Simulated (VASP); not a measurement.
These are PBEsol GGA, VASP's PBE PAW potentials (set 64) (plane waves; VASP) values and carry that method's errors.

Input for VASP

File POSCAR:
```
ZnSe(110) slab
1
    5.6409181954     0.0000000000     0.0000000000
    0.0000000000     3.9887310611     0.0000000000
    0.0000000000     0.0000000000    26.8892581872
Zn Se
6 6
Direct
  0.9425178949   0.0000000000   0.6672863644
  0.5185424622   0.5000000000   0.6159024083
  0.0148800933   0.0000000000   0.5350954364
  0.5148800933   0.5000000000   0.4649045636
  0.0185424622   0.0000000000   0.3840975917
  0.4425178949   0.5000000000   0.3327136356
  0.2668103987   0.0000000000   0.6099777441
  0.7446793280   0.5000000000   0.6925708402
  0.2625698228   0.0000000000   0.4608871980
  0.7625698228   0.5000000000   0.5391128020
  0.2446793280   0.0000000000   0.3074291598
  0.7668103987   0.5000000000   0.3900222559
```

File KPOINTS:
```
Automatic mesh
0
Gamma
4 5 1
0 0 0
```

**INCAR**
```
ALGO=Normal
DIPOL=0.5 0.5 0.5
EDIFF=1E-6
ENCUT=400
GGA=PS
IDIPOL=3
ISMEAR=0
LASPH=.True.
LCHARG=.False.
LDIPOL=.True.
LMAXMIX=4
LORBIT=11
LREAL=.False.
LVHAR=.True.
LWAVE=.False.
NELM=100
NELMIN=4
PREC=Normal
SIGMA=0.05
SYSTEM=ZnSe(110) slab
```

POTCAR, in this order: Zn Se (PBE.64 set). Program: vasp_std. Read from the step before: WAVECAR.

What VASP printed:

### OSZICAR
```
       N       E                     dE             d eps       ncg     rms          rms(c)
DAV:   1    -0.394566320305E+02   -0.39457E+02   -0.98841E-07   808   0.223E-02    0.186E-03
DAV:   2    -0.394566320246E+02    0.59190E-08   -0.38900E-07   736   0.166E-02    0.467E-04
DAV:   3    -0.394566320437E+02   -0.19107E-07   -0.21161E-07   648   0.434E-03    0.630E-04
DAV:   4    -0.394566320508E+02   -0.71450E-08   -0.66004E-08   664   0.236E-03
   1 F= -.39456632E+02 E0= -.39456632E+02  d E =-.854995E-11
```

File OUTCAR:
```
------------------------ aborting loop because EDIFF is reached ----------------------------------------
  FORCE on cell =-STRESS in cart. coord.  units (eV):
  Direction    XX          YY          ZZ          XY          YZ          ZX
  --------------------------------------------------------------------------------------
  Total       -1.2768808     -1.8652962     -0.8627151      0.0000000      0.0000000      0.0000000
  in kB       -3.3814079     -4.9396367     -2.2846233      0.0000000      0.0000000      0.0000000
  external PRESSURE =      -3.5352226 kB  Pullay stress =       0.0000000 kB
  volume of cell :      605.01
      direct lattice vectors                 reciprocal lattice vectors
     5.640918195  0.000000000  0.000000000     0.177276104  0.000000000  0.000000000
     0.000000000  3.988731061  0.000000000     0.000000000  0.250706298  0.000000000
     0.000000000  0.000000000 26.889258187     0.000000000  0.000000000  0.037189572
 POSITION                                       TOTAL-FORCE (eV/Angst)
 -----------------------------------------------------------------------------------
      5.31667      0.00000     17.94284        -0.015975      0.000000     -0.016051
      2.92506      1.99437     16.56116        -0.000892      0.000000      0.003050
      0.08394      0.00000     14.38832         0.014385      0.000000     -0.013164
      2.90440      1.99437     12.50094         0.014385      0.000000      0.013164
      0.10460      0.00000     10.32810        -0.000892      0.000000     -0.003050
      2.49621      1.99437      8.94642        -0.015975      0.000000      0.016051
      1.50506      0.00000     16.40185        -0.007215      0.000000     -0.012667
      4.20068      1.99437     18.62272         0.021327      0.000000     -0.020387
      1.48113      0.00000     12.39291        -0.011631      0.000000      0.037457
      4.30159      1.99437     14.49634        -0.011631      0.000000     -0.037457
      1.38022      0.00000      8.26654         0.021327      0.000000      0.020387
      4.32551      1.99437     10.48741        -0.007215      0.000000      0.012667
 -----------------------------------------------------------------------------------
    total drift:                                0.019116     -0.000000     -0.000231
  FREE ENERGIE OF THE ION-ELECTRON SYSTEM (eV)
  ---------------------------------------------------
  free  energy   TOTEN  =       -39.4566320508 eV

  energy  without entropy=      -39.4566320508  energy(sigma->0) =      -39.45663205

 total charge

# of ion       s       p       d       tot
------------------------------------------
    1        0.581   0.414   9.775  10.770
    2        0.539   0.457   9.783  10.779
    3        0.539   0.455   9.783  10.778
    4        0.539   0.455   9.783  10.778
    5        0.539   0.457   9.783  10.779
    6        0.581   0.414   9.775  10.770
    7        1.438   2.418   0.032   3.889
    8        1.455   2.372   0.028   3.856
    9        1.439   2.411   0.031   3.881
   10        1.439   2.411   0.031   3.881
   11        1.455   2.372   0.028   3.856
   12        1.438   2.418   0.032   3.889
--------------------------------------------------
tot         11.983  17.055  58.866  87.903
```
(Selected blocks of OUTCAR.)

OUTCAR:
```
 val. band max:       -2.4353508414   @ k =   0.0000   0.0000   0.0000

 cond. band min:      -0.7456971948   @ k =   0.0000   0.0000   0.0000


 Fermi energy:        -2.2178579323

 k-point     1 :       0.0000    0.0000    0.0000
  band No.  band energies     occupation
      1     -15.6695      2.00000
      2     -15.4043      2.00000
      3     -14.9808      2.00000
      4     -14.7163      2.00000
      5     -14.5549      2.00000
      6     -14.5452      2.00000
      7      -9.0680      2.00000
      8      -9.0548      2.00000
      9      -9.0402      2.00000
     10      -9.0362      2.00000
     11      -8.9875      2.00000
     12      -8.9618      2.00000
     13      -8.9488      2.00000
     14      -8.9252      2.00000
     15      -8.8989      2.00000
     16      -8.8695      2.00000
     17      -8.8409      2.00000
     18      -8.8407      2.00000
     19      -8.8037      2.00000
     20      -8.7802      2.00000
     21      -8.7546      2.00000
     22      -8.7235      2.00000
     23      -8.7100      2.00000
     24      -8.6958      2.00000
     25      -8.6833      2.00000
     26      -8.6817      2.00000
     27      -8.6714      2.00000
     28      -8.6399      2.00000
     29      -8.6350      2.00000
     30      -8.6263      2.00000
     31      -8.6052      2.00000
     32      -8.5850      2.00000
     33      -8.5717      2.00000
     34      -8.5428      2.00000
     35      -8.4322      2.00000
     36      -8.3967      2.00000
     37      -7.1755      2.00000
     38      -6.9293      2.00000
     39      -6.3072      2.00000
     40      -6.0816      2.00000
     41      -5.3411      2.00000
     42      -5.1121      2.00000
     43      -5.0392      2.00000
     44      -4.5267      2.00000
     45      -4.4912      2.00000
     46      -4.1679      2.00000
     47      -3.9568      2.00000
     48      -3.5752      2.00000
     49      -3.5115      2.00000
     50      -2.9749      2.00000
     51      -2.8396      2.00000
...
```

This is a static run at fixed geometry. Its electronic loop converged, but forces of up to 0.039 eV/Å remain, so the slab is not fully relaxed.

The cell is a thin slab with vacuum, built from ZnSe (zinc blende): (110) face.
